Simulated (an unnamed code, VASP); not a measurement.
# Ti21Si10O62 (liquid 68TiO2-32SiO2 (mol %) at 3000 K) in two plane-wave programs, part 2 of 2

Wanted: the spread between two codes on one cell, functional and k mesh. Of the first pair: The structure shown is the start of the unnamed-code relaxation below; VASP solves that cell, so the two are compared at the walk's first step.

VASP 6.6.1 and the unnamed code.

So far: Starting point; the unnamed code: relaxation, PBE; VASP: single point, PBE, start cell, pair 1.

### Step 4. Side by side

Known differences besides the potentials themselves: the cutoff is 420 eV in the unnamed code and 520 eV in VASP (PREC = Accurate, projectors in real space). Total energies have different zeros and are not compared.

Forces on 8 of the 93 atoms, those with the largest forces and the largest differences (eV/Å; atoms numbered as in POSCAR):

```csv
atom,"unnamed code x, y, z","VASP x, y, z"
Ti3,"6.593, 4.653, 0.761","6.800, 4.840, 1.077"
Ti21,"-12.121, -1.736, -0.479","-12.254, -1.708, -0.367"
Si25,"-10.444, -13.167, 10.138","-10.167, -12.921, 9.865"
Si31,"5.187, -10.736, 1.505","5.056, -10.627, 1.438"
O62,"7.589, -1.831, -7.846","7.723, -1.842, -8.034"
O69,"-4.922, 9.605, -2.915","-4.909, 9.526, -2.935"
O84,"12.139, 9.480, -8.510","11.951, 9.231, -8.252"
O87,"-4.331, -2.414, -5.513","-4.547, -2.559, -5.908"
```

The forces differ by 79 meV/Å r.m.s., which is 2.7 % of the r.m.s. force of 2.883 eV/Å (both taken over all components).

### Step 5. The unnamed code: relaxation, PBE

This run makes the geometry at which the two programs are then compared.

The structure compared here is the end of the unnamed-code relaxation.

This is the run of step 2 again, met here at its other cell.

### Step 6. VASP: single point, PBE, relaxed atoms in a fixed cell, pair 2

The same cell, functional, mesh and smearing now go to VASP, with its own data sets.

The input, INCAR:

```
SYSTEM = Ti21Si10O62
PREC = Accurate
ENCUT = 520
EDIFF = 1E-06
NELM = 120
ISMEAR = -1
SIGMA = 0.259
LREAL = Auto
ALGO = Normal
GGA = PE
NBANDS = 400
LASPH = .TRUE.
LORBIT = 11
LWAVE = .FALSE.
LCHARG = .FALSE.
ISIF = 2
GGA_COMPAT = .FALSE.
EFERMI = MIDGAP
NCORE = 2
```

The input, POSCAR:

```
Ti21Si10O62
1.0
   11.9041100000      0.0000000000      0.0000000000
    0.0000000000     11.9041100000      0.0000000000
    0.0000000000      0.0000000000     11.9041100000
Ti Si O
21 10 62
Direct
    0.7853100000      0.0392600000      0.8303100000
    0.7204600000      0.9021300000      0.0934300000
    0.7868800000      0.2619400000      0.9199400000
    0.5461900000      0.6741500000      0.8730400000
    0.6277600000      0.9982900000      0.3407600000
    0.3984800000      0.0754200000      0.1785900000
    0.0912000000      0.2187900000      0.6226600000
    0.5314400000      0.0039800000      0.7133100000
    0.4249300000      0.4235900000      0.8657000000
    0.0791100000      0.1284500000      0.9103900000
    0.5796500000      0.3099100000      0.1025100000
    0.0713000000      0.6111700000      0.8300200000
    0.9430600000      0.4476100000      0.2725300000
    0.2309900000      0.6184000000      0.5686600000
    0.1561200000      0.2511100000      0.1582300000
    0.3272600000      0.6540500000      0.2746800000
    0.9867400000      0.9585400000      0.6115500000
    0.7788100000      0.5483400000      0.8082100000
    0.6807000000      0.6038700000      0.5366600000
    0.5929200000      0.2324500000      0.5298000000
    0.2169600000      0.4951000000      0.0440400000
    0.8561300000      0.3541800000      0.5087800000
    0.4712600000      0.7706000000      0.6233600000
    0.3225700000      0.9950400000      0.9108200000
    0.5879900000      0.5329500000      0.2915000000
    0.7967500000      0.6721800000      0.2063800000
    0.1163500000      0.8744100000      0.8325900000
    0.3421200000      0.3546900000      0.6015200000
    0.8253400000      0.8131200000      0.4243400000
    0.4415100000      0.8280800000      0.0811900000
[... 57 atom lines left out ...]
    0.5628700000      0.1369300000      0.6409400000
    0.0500400000      0.9792100000      0.8940600000
    0.8549200000      0.7546800000      0.3035500000
    0.4508000000      0.7336800000      0.9829200000
    0.2678300000      0.1441600000      0.2125200000
    0.6965200000      0.6504600000      0.8934200000
```

The input, KPOINTS:

```
Automatic mesh
0
Gamma
1 1 1
0 0 0
```

The projector-augmented-wave data sets are Ti_sv, Si and O (PBE family, release 64).

Run with:

```
> mpirun -np 8 vasp_gam
```

Numbers of over 12 decimals in the logs are rounded to 6 here.

Log:

```text
[... set-up lines as in an earlier step ...]
 entering main loop
       N       E                     dE             d eps       ncg     rms          rms(c)
DAV:   1     0.109842432243E+05    0.10984E+05   -0.36807E+05   800   0.182E+03
DAV:   2     0.150103684646E+04   -0.94832E+04   -0.89812E+04   824   0.545E+02
DAV:   3    -0.779502549201E+03   -0.22805E+04   -0.21875E+04   952   0.245E+02
DAV:   4    -0.984194067082E+03   -0.20469E+03   -0.20418E+03  1120   0.820E+01
[...]
DAV:  21    -0.790961108143E+03    0.16816E-05   -0.10491E-05  1056   0.736E-03    0.689E-03
DAV:  22    -0.790961106880E+03    0.12625E-05   -0.38079E-06   752   0.475E-03    0.405E-03
DAV:  23    -0.790961106186E+03    0.69426E-06   -0.13663E-06   560   0.365E-03
   1 F= -.79096111E+03 E0= -.79086786E+03  d E =-.186486E+00
```

From OUTCAR (step 6):

```text
  FREE ENERGIE OF THE ION-ELECTRON SYSTEM (eV)
  ---------------------------------------------------
  free  energy   TOTEN  =      -790.9611061861 eV

  energy  without entropy=     -790.7746206067  energy(sigma->0) =     -790.86786340
```

The run ends at a pressure of -2.06 GPa, with forces up to 0.12 eV/Å.

### Step 7. Differences

The two programs side by side:

```csv
quantity,unnamed code,VASP,difference
gap on the k mesh (eV),2.751,2.726,+0.025
```

Forces on 7 of the 93 atoms, those with the largest forces and the largest differences (eV/Å; atoms numbered as in POSCAR):

```csv
atom,"unnamed code x, y, z","VASP x, y, z"
Ti6,"0.005, 0.011, -0.015","-0.035, -0.074, -0.063"
Ti13,"0.009, -0.005, -0.018","0.002, -0.021, -0.104"
Ti15,"0.010, 0.022, -0.022","0.013, -0.009, 0.097"
O42,"0.021, 0.003, -0.019","0.090, -0.015, -0.066"
O49,"0.037, -0.006, 0.020","0.095, -0.066, 0.033"
O52,"-0.013, -0.007, 0.029","-0.027, -0.045, 0.089"
O87,"0.007, 0.007, -0.004","-0.106, 0.014, -0.057"
```

The forces differ by 32 meV/Å r.m.s., which is 96.9 % of the r.m.s. force of 0.033 eV/Å (both taken over all components). A gap on the mesh is an upper bound, since the band edges may lie between its points.

### Step 8. Outcome

* r.m.s. force difference (single point, PBE, start cell, pair 1): 2.7 % of the r.m.s. force
* r.m.s. force difference (single point, PBE, relaxed atoms in a fixed cell, pair 2): 32 meV/Å

The r.m.s. force difference is 32 meV/Å (single point, PBE, relaxed atoms in a fixed cell, pair 2), beyond the 12 meV/Å picked in this series as the mark of a large difference. What causes the difference of the single point, PBE, relaxed atoms in a fixed cell, pair 2 pair stays open here. Such differences can come from data sets, numerical settings and the points named under the comparisons, not from the functional's error against experiment.

[Lines on the potential files, build, host, timing and source positions are cut from VASP's logs without a mark.]

[Logs are printed without paths, hosts, clocks, repeated set-up lines and the standing remarks that a program may print on its own settings, such as how far it seeks lower states.]

[Hosts, paths, dates, database ids (printed as entryN), source tags and the programs' standing remarks are cut or masked in the printed files.]

[VASP runs that did not converge can be left out without a line of their own.]
